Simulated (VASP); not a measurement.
Input:

```
CELL_PARAMETERS angstrom
      1.81048    -3.25322     0.00000
      1.81048     3.25322     0.00000
      0.00000     0.00000     5.69948
ATOMIC_POSITIONS crystal
  Mn 0.00000 0.00000 0.50000
  Mn 0.00000 0.00000 0.00000
  As 0.33333 0.66667 0.25000
  As 0.69258 0.35925 0.75000
```
Starting moments (μB, in the order of the record's atoms Mn Mn As As): 3.6 3.6 0.0 0.0.

Computed with PBE GGA, VASP's PBE PAW potentials (set 64) (plane waves; VASP 6.6.1). Numerical set-up: 400 eV cut-off, 8×8×4 Monkhorst-Pack mesh, first-order Methfessel-Paxton smearing of 0.10 eV, potentials Mn_pv As.

Gaps are read on the run's mesh, which can miss a band edge. The moments were started parallel, and other spin orders were not tried in this run.

Task: Predict the cell moment, energy per atom (σ→0), pressure, largest force, band gap (on the k-mesh) with the smallest direct gap where there is one.

Result: 
| Item | Value |
|---|---|
| band gap (on the k-mesh) | none (metal, semimetal or under 0.01 eV) |
| cell moment | 6.21 μB |
| energy per atom (σ→0) | -7049 meV/atom |
| pressure | -28.6 kbar |
| largest force | 0.702 eV/Å |

Task: Give the moment on each site (PAW-sphere projection).

Result: 
| site | moment (μB) |
|---|---|
| Mn1 | 3.17 |
| Mn2 | 3.17 |
| As3 | -0.12 |
| As4 | -0.12 |

The absolute energy has meaning only against runs of the same code, potentials and settings.

The compound is MnAs in the NiAs type structure. The cell was not relaxed at this level, atoms are displaced from their ideal sites. The run is one of a series of settings (KPOINTS 8×8×4 Monkhorst-Pack mesh against the base run), some of them coarse on purpose.
